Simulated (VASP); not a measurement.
# From one sheet to two: 1T-BiTeI monolayer

Aim: relax 1T-BiTeI monolayer, place its levels against the vacuum, then find how two sheets stack and bind.

Main program and level: VASP 6.6.1; PBE with D3(BJ); plane waves and PAW (Bi, Te, I), in the first sound run; inputs show where later runs differ.

### 1. The starting structure

The cell holds 3 atoms: 1 Bi, 1 Te and 1 I. Cell: a = 4.420 Å, b = 4.420 Å, c = 22.000 Å, α = 90.0°, β = 90.0°, γ = 120.0°. Vacuum lies along c.

As a file:

```cif
data_structure
_symmetry_space_group_name_H-M 'P 1'
_symmetry_Int_Tables_number 1
_cell_length_a 4.4200
_cell_length_b 4.4200
_cell_length_c 22.0000
_cell_angle_alpha 90.000
_cell_angle_beta 90.000
_cell_angle_gamma 120.000
_cell_volume 372.22
loop_
_atom_site_label
_atom_site_type_symbol
_atom_site_fract_x
_atom_site_fract_y
_atom_site_fract_z
_atom_site_occupancy
Bi1 Bi 0.00000 0.00000 0.49394 1
Te2 Te 0.33333 0.66667 0.41667 1
I3 I 0.66667 0.33333 0.58939 1
```

### 2. Relaxing the monolayer

The sheet's cell relaxes in its plane with the atoms, while the vacuum is kept.

File INCAR:

```
SYSTEM = BiTeI
PREC = Normal
ENCUT = 350
EDIFF = 1E-06
NELM = 120
ISMEAR = 0
SIGMA = 0.03
LREAL = .FALSE.
ALGO = Normal
GGA = PE
IVDW = 12
NBANDS = 15
LORBIT = 11
LWAVE = .FALSE.
LCHARG = .FALSE.
KPAR = 4
IBRION = 2
NSW = 50
ISIF = 3
EDIFFG = -0.015
POTIM = 0.4
IDIPOL = 3
LDIPOL = .TRUE.
DIPOL = 0.5 0.5 0.5
LATTICE_CONSTRAINTS = .TRUE. .TRUE. .FALSE.
```

File POSCAR:

```
BiTeI
1.0
    4.4200000000      0.0000000000      0.0000000000
   -2.2100000000      3.8278322847      0.0000000000
    0.0000000000      0.0000000000     22.0000000000
Bi Te I
1 1 1
Direct
    0.0000000000      0.0000000000      0.4939393939
    0.3333333333      0.6666666667      0.4166666667
    0.6666666667      0.3333333333      0.5893939394
```

File KPOINTS:

```
Automatic mesh
0
Gamma
9 9 1
0 0 0
```

Potentials, in the order of the species: Bi, Te and I (PBE family, release 64).

The run is started by

```console
mpirun -np 4 vasp_std
```

Output:

```text
[banner, memory and clock lines left out]
running    4 mpi-ranks, on    1 nodes
 distrk:  each k-point on    1 cores,    4 groups
 distr:  one band on    1 cores,    1 groups

 POSCAR found type information on POSCAR BiTeI
 POSCAR found :  3 types and       3 ions
 LDA part: xc-table for (Slater+PW92), standard interpolation
 POSCAR, INCAR and KPOINTS ok, starting setup
 FFT: planning ... GRIDC
 FFT: planning ... GRID_SOFT
 FFT: planning ... GRID
 WAVECAR not read
 entering main loop
       N       E                     dE             d eps       ncg     rms          rms(c)
DAV:   1     0.106050972842E+03    0.10605E+03   -0.41928E+03   360   0.592E+02
DAV:   2     0.226324292051E+01   -0.10379E+03   -0.99959E+02   621   0.117E+02
DAV:   3    -0.954605962873E+01   -0.11809E+02   -0.11735E+02   409   0.500E+01
DAV:   4    -0.988447163913E+01   -0.33841E+00   -0.33825E+00   510   0.105E+01
DAV:   5    -0.989549703974E+01   -0.11025E-01   -0.11025E-01   554   0.202E+00    0.504E+00
DAV:   6    -0.964217286668E+01    0.25332E+00   -0.31307E-01   514   0.362E+00    0.354E+00
DAV:   7    -0.964896024286E+01   -0.67874E-02   -0.24548E-01   486   0.293E+00    0.110E+00
DAV:   8    -0.964609585947E+01    0.28644E-02   -0.78835E-02   486   0.184E+00    0.654E-01
DAV:   9    -0.964519840127E+01    0.89746E-03   -0.83719E-03   451   0.541E-01    0.394E-01
DAV:  10    -0.964530945866E+01   -0.11106E-03   -0.14895E-03   459   0.230E-01    0.131E-01
DAV:  11    -0.964531249551E+01   -0.30369E-05   -0.20260E-04   526   0.757E-02    0.534E-02
DAV:  12    -0.964534111116E+01   -0.28616E-04   -0.57868E-05   472   0.475E-02    0.247E-02
DAV:  13    -0.964536962985E+01   -0.28519E-04   -0.19312E-05   568   0.291E-02    0.807E-03
DAV:  14    -0.964537935076E+01   -0.97209E-05   -0.38500E-06   493   0.115E-02    0.894E-03
DAV:  15    -0.964538899014E+01   -0.96394E-05   -0.29151E-07   362   0.323E-03    0.416E-03
DAV:  16    -0.964541172052E+01   -0.22730E-04   -0.83638E-07   349   0.507E-03    0.403E-03
DAV:  17    -0.964541658778E+01   -0.48673E-05   -0.17463E-07   404   0.232E-03    0.169E-03
DAV:  18    -0.964543881766E+01   -0.22230E-04   -0.52279E-07   328   0.296E-03    0.174E-03
DAV:  19    -0.964544117114E+01   -0.23535E-05   -0.67599E-08   369   0.116E-03    0.196E-03
DAV:  20    -0.964544249042E+01   -0.13193E-05   -0.35879E-08   348   0.902E-04    0.826E-04
DAV:  21    -0.964544297239E+01   -0.48197E-06   -0.13746E-08   376   0.580E-04
   1 F= -.10440131E+02 E0= -.10440131E+02  d E =-.104401E+02
 curvature:   0.00 expect dE= 0.000E+00 dE for cont linesearch  0.000E+00
 trial: gam= 0.00000 g(F)=  0.305E-02 g(S)=  0.239E-01 ort = 0.000E+00 (trialstep = 0.100E+01)
 search vector abs. value=  0.270E-01
 bond charge predicted
       N       E                     dE             d eps       ncg     rms          rms(c)
DAV:   1    -0.967659230531E+01   -0.31150E-01   -0.10158E+00   360   0.455E+00    0.939E-01
DAV:   2    -0.964708233173E+01    0.29510E-01   -0.56734E-02   437   0.155E+00    0.526E-01
DAV:   3    -0.964057950702E+01    0.65028E-02   -0.24151E-02   430   0.737E-01    0.205E-01
DAV:   4    -0.963908492247E+01    0.14946E-02   -0.22450E-03   446   0.245E-01    0.196E-01
DAV:   5    -0.963885294009E+01    0.23198E-03   -0.33026E-04   452   0.957E-02    0.181E-01
DAV:   6    -0.963867592001E+01    0.17702E-03   -0.51343E-04   448   0.101E-01    0.690E-02
DAV:   7    -0.963867332023E+01    0.25998E-05   -0.67179E-05   539   0.423E-02    0.196E-02
DAV:   8    -0.963867619391E+01   -0.28737E-05   -0.11760E-05   504   0.178E-02    0.131E-02
DAV:   9    -0.963867755162E+01   -0.13577E-05   -0.24534E-06   376   0.984E-03    0.503E-03
DAV:  10    -0.963867863613E+01   -0.10845E-05   -0.49362E-07   376   0.411E-03    0.281E-03
DAV:  11    -0.963868023847E+01   -0.16023E-05   -0.12536E-07   334   0.204E-03    0.248E-03
DAV:  12    -0.963868287512E+01   -0.26366E-05   -0.25939E-07   356   0.233E-03    0.113E-03
DAV:  13    -0.963868324814E+01   -0.37303E-06   -0.33039E-08   383   0.997E-04
   2 F= -.10456920E+02 E0= -.10456920E+02  d E =-.167890E-01
[... from here on, the cycles between the ionic steps are left out ...]
   3 F= -.10457796E+02 E0= -.10457796E+02  d E =-.176655E-01
   4 F= -.10459314E+02 E0= -.10459314E+02  d E =-.151727E-02
   5 F= -.10459598E+02 E0= -.10459598E+02  d E =-.180203E-02
   6 F= -.10459605E+02 E0= -.10459605E+02  d E =-.180895E-02
   7 F= -.10459732E+02 E0= -.10459732E+02  d E =-.126916E-03
   8 F= -.10459995E+02 E0= -.10459995E+02  d E =-.389393E-03
   9 F= -.10460006E+02 E0= -.10460006E+02  d E =-.401173E-03
 curvature:   0.07 expect dE= 0.143E-05 dE for cont linesearch  0.112E-05
 ZBRENT: bracketing found
 ZBRENT: interpolating
 opt :   8.6381  next Energy=   -10.460078 (dE=-0.473E-03)
 bond charge predicted
       N       E                     dE             d eps       ncg     rms          rms(c)
DAV:   1    -0.963265830992E+01   -0.10062E-02   -0.31466E-02   360   0.850E-01    0.652E-02
DAV:   2    -0.963262198957E+01    0.36320E-04   -0.12877E-03   451   0.202E-01    0.520E-02
DAV:   3    -0.963258674097E+01    0.35249E-04   -0.57863E-05   437   0.441E-02    0.286E-02
DAV:   4    -0.963256253592E+01    0.24205E-04   -0.28266E-05   430   0.248E-02    0.129E-02
DAV:   5    -0.963255635945E+01    0.61765E-05   -0.10264E-05   467   0.145E-02    0.112E-02
DAV:   6    -0.963255610297E+01    0.25647E-06   -0.18162E-06   313   0.812E-03
  10 F= -.10460086E+02 E0= -.10460086E+02  d E =-.481053E-03
 curvature:  -4.49 expect dE=-0.194E-05 dE for cont linesearch -0.149E-05
 trial: gam= 0.00000 g(F)=  0.432E-06 g(S)=  0.626E-09 ort =-0.627E-05 (trialstep = 0.268E+01)
 search vector abs. value=  0.432E-06
 reached required accuracy - stopping structural energy minimisation
```

The job ended after 39 s (4 MPI ranks of AMD EPYC 7R43, shared host; peak memory 0.87 GiB; 2.5 min of CPU time).

The logs omit lines about the potential files and the build; timing stands in the text.

From OUTCAR (step 2):

```text
ion  position               nearest neighbor table
   1  0.000  0.000  0.494-   2 3.07   2 3.07   2 3.07   3 3.30   3 3.30   3 3.30
   2  0.333  0.667  0.417-   1 3.07   1 3.07   1 3.07
   3  0.667  0.333  0.589-   1 3.30   1 3.30   1 3.30

  LATTYP: Found a hexagonal cell.
 ALAT       =     4.4200000000
 C/A-ratio  =     4.9773755656

 Subroutine GETGRP returns: Found  6 space group operations
 (whereof  6 operations were pure point group operations)

The static configuration has the point symmetry C_3v.

 Found     12 irreducible k-points:

   k-points           NKPTS =     12   k-points in BZ     NKDIM =     12   number of bands    NBANDS=     15

   dimension x,y,z NGX =    20 NGY =   20 NGZ =  108
   dimension x,y,z NGXF=    40 NGYF=   40 NGZF=  216

   ENCUT  =  350.0 eV  25.72 Ry    5.07 a.u.   6.74  6.74 33.56*2*pi/ulx,y,z

   NELECT =      18.0000    total number of electrons

 k-points in reciprocal lattice and weights: Automatic mesh
   0.00000000  0.00000000  0.00000000       0.012
   0.11111111  0.00000000  0.00000000       0.074
   0.22222222 -0.00000000  0.00000000       0.074
   0.33333333  0.00000000  0.00000000       0.074
   0.44444444 -0.00000000  0.00000000       0.074
   0.11111111  0.11111111  0.00000000       0.074
   0.22222222  0.11111111  0.00000000       0.148
   0.33333333  0.11111111  0.00000000       0.148
   0.44444444  0.11111111  0.00000000       0.074
   0.22222222  0.22222222  0.00000000       0.074
   0.33333333  0.22222222  0.00000000       0.148
   0.33333333  0.33333333  0.00000000       0.025

 Edisp (eV)   -0.82835

 dipolmoment           0.000000      0.000000      0.032087 electrons x Angstroem

 average (electrostatic) potential at core
       1 -69.6698       2 -96.2203       3 -97.8282

 E-fermi :  -2.6081

 k-point     1 :       0.0000    0.0000    0.0000
  band No.  band energies     occupation
    ...
      5      -3.7532      2.00000
      6      -3.7532      2.00000
      7      -3.2016      2.00000
      8      -3.1028      2.00000
      9      -3.1028      2.00000
     10      -1.1104      0.00000
     11      -0.4494      0.00000
     12      -0.4494      0.00000
     13       2.2806      0.00000
     14       2.6660      0.00000
    ...

 k-point     2 :       0.1111    0.0000    0.0000
  band No.  band energies     occupation
    ...
      5      -4.2612      2.00000
      6      -3.9690      2.00000
      7      -3.6382      2.00000
      8      -3.1229      2.00000
      9      -2.7748      2.00000
     10      -0.7850      0.00000
     11      -0.2798      0.00000
     12      -0.2625      0.00000
     13       2.4548      0.00000
     14       2.7781      0.00000
    ...

 k-point     3 :       0.2222   -0.0000    0.0000
  band No.  band energies     occupation
    ...
      5      -4.7392      2.00000
      6      -4.3831      2.00000
      7      -3.9317      2.00000
      8      -3.2289      2.00000
      9      -2.9513      2.00000
     10      -0.6146      0.00000
     11       0.0935      0.00000
     12       0.4161      0.00000
     13       2.6168      0.00000
     14       3.0546      0.00000
    ...

 Edisp (eV)   -0.82753

  Total      -0.00016    -0.00016    -0.01535     0.00000     0.00000    -0.00000
  in kB      -0.00070    -0.00070    -0.06863     0.00000     0.00000    -0.00000
  external pressure =       -0.02 kB  Pullay stress =        0.00 kB

  energy-cutoff  :      350.00
  volume of cell :      358.35
      direct lattice vectors                 reciprocal lattice vectors
     4.336891468 -0.000000000  0.000000000     0.230579900  0.133125367  0.000000000
    -2.168445734  3.755858185  0.000000000     0.000000000  0.266250734  0.000000000
     0.000000000  0.000000000 22.000000000     0.000000000  0.000000000  0.045454545

 POSITION                                       TOTAL-FORCE (eV/Angst)
 -----------------------------------------------------------------------------------
     -0.00000      0.00000     10.88535        -0.000000      0.000000     -0.000543
     -0.00000      2.50391      9.14725         0.000000     -0.000000      0.002589
      2.16845      1.25195     12.96740         0.000000     -0.000000     -0.002046
 -----------------------------------------------------------------------------------
    total drift:                               -0.000000      0.000000     -0.000128

  FREE ENERGIE OF THE ION-ELECTRON SYSTEM (eV)
  ---------------------------------------------------
  free  energy   TOTEN  =       -10.4600862457 eV

  energy  without entropy=      -10.4600862457  energy(sigma->0) =      -10.46008625

 reached required accuracy - stopping structural energy minimisation

 vacuum level on the upper side and lower side of the slab         3.153         2.797

 total charge
# of ion       s       p       d       tot
------------------------------------------
    1        1.823   1.540   0.134   3.496
    2        1.393   1.950   0.018   3.361
    3        1.518   2.753   0.012   4.283
--------------------------------------------------
tot          4.734   6.242   0.164  11.140

[... 3 further parts left out ...]
```

CONTCAR:

```
BiTeI
   1.00000000000000
     4.3368914681073854   -0.0000000000000000    0.0000000000000000
    -2.1684457340536927    3.7558581848112977    0.0000000000000000
     0.0000000000000000    0.0000000000000000   22.0000000000000000
  Bi              Te              I
     1     1     1
Direct
     0.0000000000000000    0.0000000000000000    0.4947886926452670
     0.3333333332999970    0.6666666667000030    0.4157840049244916
     0.6666666667000030    0.3333333332999970    0.5894273024302414
```

The gap is read on the k-mesh alone, so it is an upper bound where the band edges lie off the mesh. The data set Bi keeps the semicore shell frozen, which is cheaper and a little less accurate. The run keeps the 6 symmetry operations of its start, so it cannot find a distortion of lower symmetry.

The steps of the relaxation:

```
step  energy less that of the first step (eV)  largest force (eV/Å)  pressure (GPa)  volume (Å³)
   1                                   0.0000                0.2156           -0.35       372.22
   2                                  -0.0168                0.1713           -0.05       363.04
   3                                  -0.0177                0.1693            0.04       360.60
   4                                  -0.0192                0.0766            0.02       360.28
   5                                  -0.0195                0.0443            0.01       360.05
   6                                  -0.0195                0.0417            0.01       360.07
   7                                  -0.0196                0.0359            0.01       359.84
   8                                  -0.0199                0.0176            0.00       359.12
   9                                  -0.0199                0.0181           -0.01       357.70
  10                                  -0.0200                0.0026            0.00       358.35
```

```
cell as run  before  after  change
      a (Å)   4.420  4.337  -1.9 %
      b (Å)   4.420  4.337  -1.9 %
```

The atoms that moved most (Å, along periodic axes as changes of fractional coordinates times the final cell, across vacuum about the mean position):

```
atom     dx     dy      dz  length
 Te2  0.000  0.000  -0.019   0.019
 Bi1  0.000  0.000   0.019   0.019
```

Final coordinates:

```cif
data_structure
_symmetry_space_group_name_H-M 'P 1'
_symmetry_Int_Tables_number 1
_cell_length_a 4.3369
_cell_length_b 4.3369
_cell_length_c 22.0000
_cell_angle_alpha 90.000
_cell_angle_beta 90.000
_cell_angle_gamma 120.000
_cell_volume 358.35
loop_
_atom_site_label
_atom_site_type_symbol
_atom_site_fract_x
_atom_site_fract_y
_atom_site_fract_z
_atom_site_occupancy
Bi1 Bi 0.00000 0.00000 0.49479 1
Te2 Te 0.33333 0.66667 0.41578 1
I3 I 0.66667 0.33333 0.58943 1
```

This step gave:

```
electronic cycles              : 84
electrons                      : 18
free energy (TOTEN)            : -10.46 eV
Fermi energy                   : -2.608 eV
metallic                       : no
dipole moment                  : 0, 0, 0.03209 e·Å
gap on the k-mesh              : 1.635 eV
least direct gap on the k-mesh : 1.990 eV
```

The run ended after 10 ionic steps, 0.020 eV below its first step, once forces and stress met EDIFFG = -0.015.

VASP counts the dipole in electrons times Å, so a positive number points the physical dipole along −c.

(Continued in part 2 of 5.)

[Lines on the potential files, build, host, timing and source positions are cut from VASP's logs without a mark.]

[Logs are printed without paths, hosts, clocks, repeated set-up lines and the standing remarks that a program may print on its own settings, such as how far it seeks lower states.]

[Hosts, paths, dates, database ids (printed as entryN), source tags and the programs' standing remarks are cut or masked in the printed files.]

[Runs that stopped without an error message from VASP are left out.]

[In band tables of VASP the shares of atoms and orbitals are scaled to a sum of 1 inside the atoms' spheres.]
